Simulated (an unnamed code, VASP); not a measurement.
# Cross-check of ZnGaAsSe between VASP and the unnamed code, part 2 of 3

One calculation is typed for both programs; each brings its own data sets. How far apart do they land? The cell is generated by rule, not measured, and may not be a known phase. The cell is taken from a series of runs on this material, whose earlier steps may have relaxed, scaled, displaced or heated it; both programs get it as it stands.

VASP 6.6.1 and the unnamed code.

So far: Set-up; the unnamed code: relaxation of cell and atoms, PBEsol, pair 1.

## 3. VASP: relaxation of cell and atoms, PBEsol, pair 1

Level of this step: PBEsol; plane waves and PAW (As, Ga_d, Se, Zn); invented cell (VASP).

The same cell, functional, mesh and smearing now go to VASP, with its own data sets.

Lines of VASP's logs that name or quote its potential files are left out.

The input, INCAR:

```
SYSTEM = ZnGaAsSe
PREC = Accurate
ENCUT = 500
EDIFF = 1E-07
NELM = 120
ISMEAR = 0
SIGMA = 0.1
LREAL = .FALSE.
ALGO = Normal
GGA = PS
NBANDS = 44
LORBIT = 11
LWAVE = .FALSE.
LCHARG = .FALSE.
ISIF = 3
IBRION = 2
NSW = 80
EDIFFG = -0.005
LASPH = .TRUE.
GGA_COMPAT = .FALSE.
NELMIN = 4
EFERMI = MIDGAP
KPAR = 2
```

The input, POSCAR:

```
ZnGaAsSe
1.0
    2.8300000000      2.8300000000      0.0000000000
   -2.8300000000      2.8300000000      0.0000000000
    0.0000000000      0.0000000000     11.3200000000
As Ga Se Zn
2 2 2 2
Direct
    0.5000000000      0.0000000000      0.1250000000
    0.0000000000      0.5000000000      0.3750000000
    0.0000000000      0.0000000000      0.0000000000
    0.5000000000      0.5000000000      0.2500000000
    0.5000000000      0.0000000000      0.6250000000
    0.0000000000      0.5000000000      0.8750000000
    0.0000000000      0.0000000000      0.5000000000
    0.5000000000      0.5000000000      0.7500000000
```

The input, KPOINTS:

```
Automatic mesh
0
Gamma
6 6 2
0 0 0
```

PAW data sets: As, Ga_d, Se and Zn (PBE family, release 64).

Run with:

```
$ mpirun -np 2 vasp_std
```

Numbers of over 12 decimals in the logs are rounded to 6 here.

Log:

```text
[banner, memory and clock lines left out]
running    2 mpi-ranks, on    1 nodes
 distrk:  each k-point on    1 cores,    2 groups
 distr:  one band on    1 cores,    1 groups

 POSCAR found type information on POSCAR AsGaSeZn
 POSCAR found :  4 types and       8 ions
|                                                                             |
|               ----> ADVICE to this user running VASP <----                  |
|                                                                             |
|     You enforced a specific xc type in the INCAR file but a different       |
|     [... a line on the potential file left out ...]
|     I HOPE YOU KNOW WHAT YOU ARE DOING!                                     |
|                                                                             |

 LDA part: xc-table for (Slater+PW92), standard interpolation
 POSCAR, INCAR and KPOINTS ok, starting setup
 FFT: planning ... GRIDC
 FFT: planning ... GRID_SOFT
 FFT: planning ... GRID
 WAVECAR not read
 entering main loop
       N       E                     dE             d eps       ncg     rms          rms(c)
DAV:   1     0.595369426749E+03    0.59537E+03   -0.32050E+04  2940   0.207E+03
DAV:   2     0.592213214880E+02   -0.53615E+03   -0.52114E+03  2984   0.515E+02
DAV:   3    -0.273380272186E+02   -0.86559E+02   -0.84544E+02  3168   0.170E+02
DAV:   4    -0.324153831637E+02   -0.50774E+01   -0.50488E+01  3548   0.406E+01
DAV:   5    -0.325139901408E+02   -0.98607E-01   -0.98431E-01  3224   0.550E+00    0.790E+00
DAV:   6    -0.312508050258E+02    0.12632E+01   -0.26833E+00  3800   0.379E+01    0.577E+00
DAV:   7    -0.311723566013E+02    0.78448E-01   -0.23469E+00  3344   0.774E+00    0.220E+00
DAV:   8    -0.311614379607E+02    0.10919E-01   -0.26322E-01  3444   0.496E+00    0.833E-01
DAV:   9    -0.311602409166E+02    0.11970E-02   -0.33048E-02  3516   0.216E+00    0.156E-01
DAV:  10    -0.311602736036E+02   -0.32687E-04   -0.63323E-03  3280   0.781E-01    0.105E-01
DAV:  11    -0.311604200733E+02   -0.14647E-03   -0.11020E-03  3532   0.200E-01    0.458E-02
DAV:  12    -0.311604653852E+02   -0.45312E-04   -0.19559E-04  3360   0.135E-01    0.217E-02
DAV:  13    -0.311604698904E+02   -0.45052E-05   -0.57398E-05  3784   0.865E-02    0.743E-03
DAV:  14    -0.311604696882E+02    0.20216E-06   -0.99707E-06  3164   0.264E-02    0.409E-03
DAV:  15    -0.311604699706E+02   -0.28234E-06   -0.23741E-06  3572   0.980E-03    0.183E-03
DAV:  16    -0.311604700289E+02   -0.58328E-07   -0.65820E-07  3032   0.597E-03
   1 F= -.31160470E+02 E0= -.31158111E+02  d E =-.311605E+02
[... from here on, the cycles between the ionic steps are left out ...]
   2 F= -.31245753E+02 E0= -.31244134E+02  d E =-.852825E-01
   6 F= -.31270202E+02 E0= -.31269339E+02  d E =-.688257E-02
   7 F= -.31273773E+02 E0= -.31273234E+02  d E =-.104531E-01
   8 F= -.31274816E+02 E0= -.31274292E+02  d E =-.104350E-02
   9 F= -.31274897E+02 E0= -.31274378E+02  d E =-.112435E-02
  10 F= -.31275081E+02 E0= -.31274499E+02  d E =-.183196E-03
  11 F= -.31275084E+02 E0= -.31274493E+02  d E =-.186248E-03
  12 F= -.31275108E+02 E0= -.31274524E+02  d E =-.243521E-04
  13 F= -.31275111E+02 E0= -.31274525E+02  d E =-.275993E-04
  14 F= -.31275111E+02 E0= -.31274526E+02  d E =-.275822E-04
  15 F= -.31275111E+02 E0= -.31274525E+02  d E =-.276261E-04
 curvature:  -0.13 expect dE=-0.158E-05 dE for cont linesearch -0.189E-08
 trial: gam= 0.28299 g(F)=  0.678E-05 g(S)=  0.578E-05 ort =-0.933E-06 (trialstep = 0.154E+01)
 search vector abs. value=  0.167E-04
 bond charge predicted
       N       E                     dE             d eps       ncg     rms          rms(c)
DAV:   1    -0.312751585662E+02   -0.47330E-04   -0.27653E-03  3228   0.356E-01    0.514E-02
DAV:   2    -0.312751342910E+02    0.24275E-04   -0.27870E-04  3692   0.205E-01    0.254E-02
DAV:   3    -0.312751243924E+02    0.98985E-05   -0.24430E-05  3736   0.414E-02    0.120E-02
DAV:   4    -0.312751212992E+02    0.30933E-05   -0.48422E-06  3708   0.181E-02    0.213E-03
DAV:   5    -0.312751213360E+02   -0.36815E-07   -0.12564E-06  2940   0.819E-03    0.101E-03
DAV:   6    -0.312751213521E+02   -0.16111E-07   -0.96581E-08  1612   0.228E-03
  16 F= -.31275121E+02 E0= -.31274526E+02  d E =-.101347E-04
 trial-energy change:   -0.000010  1 .order   -0.000010   -0.000019   -0.000001
 step:   1.6064(harm=  1.6064)  dis= 0.00042  next Energy=   -31.275121 (dE=-0.988E-05)
 reached required accuracy - stopping structural energy minimisation
```

OUTCAR, selected parts (step 3):

```text
ion  position               nearest neighbor table
   1  0.500  0.000  0.125-   3 2.45   4 2.45   4 2.45   3 2.45
   2  0.000  0.500  0.375-   4 2.45   7 2.45   7 2.45   4 2.45
   3  0.000  0.000  0.000-   1 2.45   6 2.45   6 2.45   1 2.45
   4  0.500  0.500  0.250-   1 2.45   2 2.45   1 2.45   2 2.45
   5  0.500  0.000  0.625-   7 2.45   8 2.45   8 2.45   7 2.45
   6  0.000  0.500  0.875-   3 2.45   8 2.45   3 2.45   8 2.45
   7  0.000  0.000  0.500-   2 2.45   5 2.45   2 2.45   5 2.45
   8  0.500  0.500  0.750-   5 2.45   6 2.45   5 2.45   6 2.45

  LATTYP: Found a simple tetragonal cell.
 ALAT       =     4.0022243815
 C/A-ratio  =     2.8284271247

 Subroutine GETGRP returns: Found  4 space group operations
 (whereof  4 operations were pure point group operations)

The static configuration has the point symmetry C_2v.

 Found     32 irreducible k-points:

   k-points           NKPTS =     32   k-points in BZ     NKDIM =     32   number of bands    NBANDS=     44

   dimension x,y,z NGX =    30 NGY =   30 NGZ =   84
   dimension x,y,z NGXF=    60 NGYF=   60 NGZF=  168

   ENCUT  =  500.0 eV  36.75 Ry    6.06 a.u.   7.30  7.30 20.64*2*pi/ulx,y,z

   NELECT =      72.0000    total number of electrons

 k-points in reciprocal lattice and weights: Automatic mesh
   0.00000000  0.00000000  0.00000000       0.014
   0.16666667  0.00000000  0.00000000       0.028
   0.00000000  0.16666667  0.00000000       0.028
   0.33333333  0.00000000  0.00000000       0.028
   0.00000000  0.33333333  0.00000000       0.028
   0.50000000  0.00000000  0.00000000       0.014
   0.00000000  0.50000000  0.00000000       0.014
   0.16666667  0.16666667  0.00000000       0.056
   0.33333333  0.16666667  0.00000000       0.056
[...]
-0.33333333  0.50000000  0.50000000       0.028
   0.50000000  0.50000000  0.50000000       0.014

 average (electrostatic) potential at core
       1 -51.1878       2 -50.4396       3 -67.6185       4 -66.8791       5 -55.0557
       6 -55.7449       7 -35.6994       8 -36.3375

 E-fermi :   3.2044

 k-point     1 :       0.0000    0.0000    0.0000
  band No.  band energies     occupation
    ...
     32       1.2047      2.00000
     33       1.2050      2.00000
     34       2.5779      2.00000
     35       2.6527      2.00000
     36       3.1025      1.85033
     37       3.2718      0.34027
     38       4.3796      0.00000
     39       4.5727      0.00000
     40       5.5112      0.00000
     41       5.6501      0.00000
    ...

 k-point     2 :       0.1667    0.0000    0.0000
  band No.  band energies     occupation
    ...
     32       1.0308      2.00000
     33       1.0413      2.00000
     34       1.3270      2.00000
     35       2.2398      2.00000
     36       3.0833      1.91297
     37       4.1565      0.00000
     38       4.7980      0.00000
     39       5.6572      0.00000
     40       5.9724      0.00000
     41       6.2535      0.00000
    ...

 k-point     3 :       0.0000    0.1667    0.0000
  band No.  band energies     occupation
    ...
     32       1.1886      2.00000
     33       1.3067      2.00000
     34       1.6872      2.00000
     35       2.1227      2.00000
     36       2.5727      2.00000
     37       4.5168      0.00000
     38       4.6823      0.00000
     39       5.6684      0.00000
     40       5.7562      0.00000
     41       6.1620      0.00000
    ...

  Total        0.0013976      0.0013976      0.0037786      0.0020063      0.0000000      0.0000000
  in kB        0.0123036      0.0123036      0.0332638      0.0176615      0.0000000      0.0000000
  external PRESSURE =       0.0192903 kB  Pullay stress =       0.0000000 kB

  energy-cutoff  :      500.00
  volume of cell :      182.00
      direct lattice vectors                 reciprocal lattice vectors
     2.831529784  2.831529784  0.000000000     0.176582992  0.176582992  0.000000000
    -2.856338943  2.856338943  0.000000000    -0.175049254  0.175049254  0.000000000
     0.000000000  0.000000000 11.251487063     0.000000000  0.000000000  0.088877141

 POSITION                                       TOTAL-FORCE (eV/Angst)
 -----------------------------------------------------------------------------------
      1.41576      1.41576      1.42720         0.000000      0.000000      0.001115
      1.40336      4.25970      4.24465        -0.000000     -0.000000      0.001534
      0.00000      0.00000      0.07593        -0.000000     -0.000000     -0.001599
     -0.01240      2.84393      2.88189        -0.000000     -0.000000     -0.000542
     -1.44057      4.27210      7.03375        -0.000000     -0.000000     -0.000391
      1.40336      4.25970      9.83001        -0.000000     -0.000000      0.000596
      0.00000      0.00000      5.53571         0.000000      0.000000     -0.000891
     -0.01240      2.84393      8.35106        -0.000000     -0.000000      0.000178
 -----------------------------------------------------------------------------------
    total drift:                               -0.000000      0.000000      0.003123

  FREE ENERGIE OF THE ION-ELECTRON SYSTEM (eV)
  ---------------------------------------------------
  free  energy   TOTEN  =       -31.2751213521 eV

  energy  without entropy=      -31.2739313601  energy(sigma->0) =      -31.27452636

 reached required accuracy - stopping structural energy minimisation

 total charge
# of ion       s       p       d       tot
------------------------------------------
    1        1.217   1.582   0.031   2.830
    2        1.207   1.607   0.031   2.845
    3        0.892   0.732   9.999  11.624
    4        0.886   0.787   9.994  11.667
    5        1.441   2.405   0.032   3.877
    6        1.450   2.380   0.030   3.860
    7        0.574   0.482   9.766  10.821
    8        0.546   0.454   9.783  10.783
--------------------------------------------------
tot          8.213  10.429  39.666  58.309

[... 3 further parts left out ...]
```

CONTCAR:

```
ZnGaAsSe
   1.00000000000000
     2.8315297836545019    2.8315297836545019    0.0000000000000000
    -2.8563389433281277    2.8563389433281277    0.0000000000000000
     0.0000000000000000    0.0000000000000000   11.2514870630764889
  As              Ga              Se              Zn
     2     2     2     2
Direct
     0.5000000000000000    0.0000000000000000    0.1268455145598657
     1.0000000000000000    0.5000000000000000    0.3772525655357857
     0.0000000000000000    0.0000000000000000    0.0067484209291074
     0.5000000000000000    0.5000000000000000    0.2561342786343344
     0.5000000000000000    1.0000000000000000    0.6251398236630266
     1.0000000000000000    0.5000000000000000    0.8736633059826505
     0.0000000000000000    0.0000000000000000    0.4919981497997827
     0.5000000000000000    0.5000000000000000    0.7422179408954470
```

The run keeps the 4 symmetry operations of its start, so it cannot find a distortion of lower symmetry.

## 4. Side by side

Known differences besides the potentials themselves: the data sets hold 112 valence electrons in the unnamed code (on its default PAW (the set named soft_2) files) and 72 in VASP; the cutoff is 420 eV in the unnamed code and 500 eV in VASP; the unnamed code makes its cores anew for this functional, VASP keeps those of its PBE data sets; the unnamed code adds a Pulay correction to the stress that steers its cell, VASP none. Total energies have different zeros and are not compared.

Compared:

| quantity | unnamed code | VASP | difference |
| --- | --- | --- | --- |
| volume (Å³) | 181.45 | 182.00 | -0.30 % |
| edge a after relaxation, in the typed setting (Å) | 4.000 | 4.004 | -0.12 % |
| edge b after relaxation, in the typed setting (Å) | 4.036 | 4.040 | -0.08 % |
| edge c after relaxation, in the typed setting (Å) | 11.239 | 11.252 | -0.11 % |

## 5. The unnamed code: relaxation of cell and atoms, PBEsol, pair 2

The relaxed volume is the usual yardstick between codes: in a stiff, nearly cubic crystal its relative difference is about their pressure difference at one cell divided by the bulk modulus.

The cell is taken from a series of runs on this material, whose earlier steps may have relaxed, scaled, displaced or heated it; both programs get it as it stands.

The input, input.yaml:

```yaml
crystal:
  lattice:
    - [2.8282500051, 2.8282500051, 0.0]
    - [-2.8539917884, 2.8539917884, 0.0]
    - [0.0, 0.0, 11.2395460514]
  atoms:
    - { symbol: As, position: [0.5, 0.0, 0.1268478171] }
    - { symbol: As, position: [1.0, 0.5, 0.3773631166] }
    - { symbol: Ga, position: [0.0, 0.0, 0.0067716886] }
    - { symbol: Ga, position: [0.5, 0.5, 0.2562579988] }
    - { symbol: Se, position: [0.5, 0.0, 0.62507116] }
    - { symbol: Se, position: [1.0, 0.5, 0.8734909411] }
    - { symbol: Zn, position: [0.0, 0.0, 0.492006614] }
    - { symbol: Zn, position: [0.5, 0.5, 0.7421906638] }
kpoints:
  mp_grid: { grid: [8, 8, 4] }
hamiltonian:
  xc: pbesol
scf:
  occupations: { method: gaussian, width: 0.01 }
output:
  forces: true
  stress: true
  eigenvalues: true
  write_density: true
  write_potential: true
  elf: true
  volumetric_format: npy
relax:
  adjacent_minimum: "off"
  f_tol: 0.005
  max_steps: 80
  cell: { stress_tol: 0.05 }
```

Run with:

```
$ dft run input.yaml --threads 4 --pin off --max-ram 14336MiB --backend cpu --events-out ev --progress --plain --runs-dir out
```

Log:

```text
[...]
Crystal: 8 atoms, lattice volume = 181.447 Å³
Basis set: ecut = 420 eV, 3553 PW (Γ), exchange–correlation on 54×54×160 points (8 copies of the dense FFT grid, shifted against one another)
Bands: 68, of which v1, the nominal top of the filled ones, is band 56 counted from 1 (55 counted from 0)
Symmetry: 4 space group operations
[...]
k-points: 75 of 256 (time reversal used)
[...]
- [1.8329200613290766e-18, 0, 11.253333]
  atoms:
    - { symbol: As, position: [0.5, 0, 0.126854] }
    - { symbol: As, position: [1.000000, 0.500000, 0.377453] }
    - { symbol: Ga, position: [0, 0, 0.00662312] }
    - { symbol: Ga, position: [0.5, 0.5, 0.256212] }
    - { symbol: Se, position: [0.5, 2.0076688673415431e-19, 0.625150] }
    - { symbol: Se, position: [1.000000, 0.500000, 0.873488] }
    - { symbol: Zn, position: [0, 0, 0.492095] }
    - { symbol: Zn, position: [0.5, 0.5, 0.742126] }
[key lines of the parts left out:]
SCF converged after 5 iterations
Free energy (F): -34526.192628 eV
Fermi energy:    7.923945 eV
P = ⅓ Tr σ = -0.0002 GPa (-0.002 kbar)
```

It took 2 min on 4 threads of Arm Neoverse V1, shared host; peak memory 1.1 GiB.

## 6. VASP: relaxation of cell and atoms, PBEsol, pair 2

The same cell, functional, mesh and smearing now go to VASP, with its own data sets.

INCAR, as its differences from that of step 3:

```diff
@@ -6,3 +6,3 @@
 ISMEAR = 0
-SIGMA = 0.1
+SIGMA = 0.01
 LREAL = .FALSE.
```

The input, POSCAR:

```
ZnGaAsSe
1.0
    2.8282500000      2.8282500000      0.0000000000
   -2.8539920000      2.8539920000      0.0000000000
    0.0000000000      0.0000000000     11.2395460000
As Ga Se Zn
2 2 2 2
Direct
    0.5000000000      0.0000000000      0.1268478282
    0.0000000000      0.5000000000      0.3773631070
    0.0000000000      0.0000000000      0.0067717148
    0.5000000000      0.5000000000      0.2562580375
    0.5000000000      0.0000000000      0.6250711550
    0.0000000000      0.5000000000      0.8734909755
    0.0000000000      0.0000000000      0.4920066166
    0.5000000000      0.5000000000      0.7421906543
```

The input, KPOINTS:

```
Automatic mesh
0
Gamma
8 8 4
0 0 0
```

Run with:

```
$ mpirun -np 2 vasp_std
```

Log:

```text
[banner, memory and clock lines left out]
running    2 mpi-ranks, on    1 nodes
[...]
[... a notice as in an earlier step ...]

 LDA part: xc-table for (Slater+PW92), standard interpolation
 POSCAR, INCAR and KPOINTS ok, starting setup
[...]
entering main loop
       N       E                     dE             d eps       ncg     rms          rms(c)
DAV:   1     0.601440168114E+03    0.60144E+03   -0.32015E+04  6848   0.207E+03
DAV:   2     0.652404992793E+02   -0.53620E+03   -0.52118E+03  6836   0.526E+02
DAV:   3    -0.270499748896E+02   -0.92290E+02   -0.89758E+02  7596   0.173E+02
DAV:   4    -0.324368361203E+02   -0.53869E+01   -0.53587E+01  8100   0.417E+01
[...]
DAV:  14    -0.312944216674E+02   -0.10183E-05   -0.24193E-05  7720   0.512E-02    0.636E-03
DAV:  15    -0.312944225013E+02   -0.83393E-06   -0.42796E-06  7600   0.111E-02    0.246E-03
DAV:  16    -0.312944224040E+02    0.97287E-07   -0.37181E-07  6712   0.437E-03
   1 F= -.31294422E+02 E0= -.31294422E+02  d E =-.312944E+02
[... from here on, the cycles between the ionic steps are left out ...]
   2 F= -.31294750E+02 E0= -.31294750E+02  d E =-.328000E-03
   3 F= -.31294774E+02 E0= -.31294774E+02  d E =-.352029E-03
   4 F= -.31294774E+02 E0= -.31294774E+02  d E =-.351993E-03
   5 F= -.31294799E+02 E0= -.31294799E+02  d E =-.250481E-04
   6 F= -.31294816E+02 E0= -.31294816E+02  d E =-.412496E-04
[...]
reached required accuracy - stopping structural energy minimisation
```

OUTCAR, selected parts (step 6):

```text
  Total       -0.0068601     -0.0068601      0.0231084      0.0002998      0.0000000      0.0000000
  in kB       -0.0604002     -0.0604002      0.2034602      0.0026396      0.0000000      0.0000000
  external PRESSURE =       0.0275533 kB  Pullay stress =       0.0000000 kB

 POSITION                                       TOTAL-FORCE (eV/Angst)
 -----------------------------------------------------------------------------------
      1.41489      1.41489      1.42854        -0.000000     -0.000000      0.000025
     -1.42772      1.42772      4.24905        -0.000000     -0.000000     -0.000649
      0.00000      0.00000      0.07530        -0.000000     -0.000000      0.000551
     -0.01283      2.84261      2.88472        -0.000000     -0.000000     -0.003976
      1.41489      1.41489      7.03920        -0.000000     -0.000000      0.001467
     -1.42772      1.42772      9.83705        -0.000000     -0.000000      0.002266
      0.00000      0.00000      5.54025         0.000000      0.000000     -0.001353
     -0.01283      2.84261      8.35663        -0.000000     -0.000000      0.001669
 -----------------------------------------------------------------------------------
    total drift:                               -0.000000      0.000000      0.003439

  FREE ENERGIE OF THE ION-ELECTRON SYSTEM (eV)
  ---------------------------------------------------
  free  energy   TOTEN  =       -31.2948156463 eV

  energy  without entropy=      -31.2948156463  energy(sigma->0) =      -31.29481565

[... 1 part as in an earlier step ...]

[... 3 further parts left out ...]
[key lines of the parts left out:]
E-fermi :   3.1877
```

## 7. Differences

What differs besides the data sets and the points named for the pairs above, as far as they apply: the data sets hold 112 valence electrons in the unnamed code (on its default PAW (the set named soft_2) files) and 72 in VASP. Total energies have different zeros and are not compared.

Compared:

| quantity | unnamed code | VASP | difference |
| --- | --- | --- | --- |
| volume (Å³) | 181.40 | 181.97 | -0.31 % |
| edge a after relaxation, in the typed setting (Å) | 3.997 | 4.002 | -0.13 % |
| edge b after relaxation, in the typed setting (Å) | 4.033 | 4.038 | -0.12 % |
| edge c after relaxation, in the typed setting (Å) | 11.253 | 11.260 | -0.06 % |

(Continued in part 3 of 3.)

[Lines on the potential files, build, host, timing and source positions are cut from VASP's logs without a mark.]

[Logs are printed without paths, hosts, clocks, repeated set-up lines and the standing remarks that a program may print on its own settings, such as how far it seeks lower states.]

[Hosts, paths, dates, database ids (printed as entryN), source tags and the programs' standing remarks are cut or masked in the printed files.]

[VASP runs that did not converge can be left out without a line of their own.]
